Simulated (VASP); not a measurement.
These are PBEsol GGA, VASP's PBE PAW potentials (set 64) (plane waves; VASP 6.6.1) values and carry that method's errors.

Input for VASP

INCAR:
```
SYSTEM = KBr
PREC = Accurate
ENCUT = 500
EDIFF = 1E-6
NELM = 100
ALGO = Normal
LREAL = .FALSE.
LASPH = .TRUE.
ISMEAR = 0
SIGMA = 0.05
GGA = PS
LMAXMIX = 4
LWAVE = .FALSE.
LCHARG = .FALSE.
IBRION = 2
ISIF = 3
NSW = 40
EDIFFG = -0.02
PSTRESS = 50
```

### POSCAR
```
KBr
1
   -0.0000000000     3.0719131385     3.0719131385
    3.0719131385     0.0000000000     3.0719131385
    3.0719131385     3.0719131385    -0.0000000000
K Br
1 1
Direct
  0.0000000000   0.0000000000   0.0000000000
  0.5000000000   0.5000000000   0.5000000000
```

File KPOINTS:
```
Regular mesh
0
G
 8 8 8
0 0 0
```

POTCAR, in this order: K_sv Br (PBE.64 set). Program: vasp_std.

Task: Predict the energy per atom (σ→0) and band gap (on the k-mesh).

Result: 
The energy per atom (σ→0) comes out as -3.150 eV/atom and the band gap (on the k-mesh) is 4.89 eV.

OSZICAR:
```
...
DAV:   6    -0.630682852641E+01    0.13546E+00   -0.22228E-01   840   0.292E+00    0.354E+00
DAV:   7    -0.629639325722E+01    0.10435E-01   -0.11967E-01   884   0.224E+00    0.139E+00
DAV:   8    -0.630024979167E+01   -0.38565E-02   -0.13228E-02   904   0.108E+00    0.173E-01
DAV:   9    -0.630037582864E+01   -0.12604E-03   -0.32774E-04   924   0.134E-01    0.904E-02
DAV:  10    -0.630064688184E+01   -0.27105E-03   -0.36211E-04   832   0.132E-01    0.507E-02
DAV:  11    -0.630064426001E+01    0.26218E-05   -0.12823E-05   904   0.299E-02    0.120E-02
DAV:  12    -0.630064485455E+01   -0.59454E-06   -0.18838E-06   836   0.109E-02
   1 F= -.44913214E+01 E0= -.44913214E+01  d E =-.449132E+01
```

The compound is KBr in the rock salt structure. It was relaxed first under an external pressure of 5 GPa, where real KBr takes the CsCl structure, so this phase is metastable. With PSTRESS set, F and E0 in the last OSZICAR line include the pressure–volume term; the energy per atom above does not.
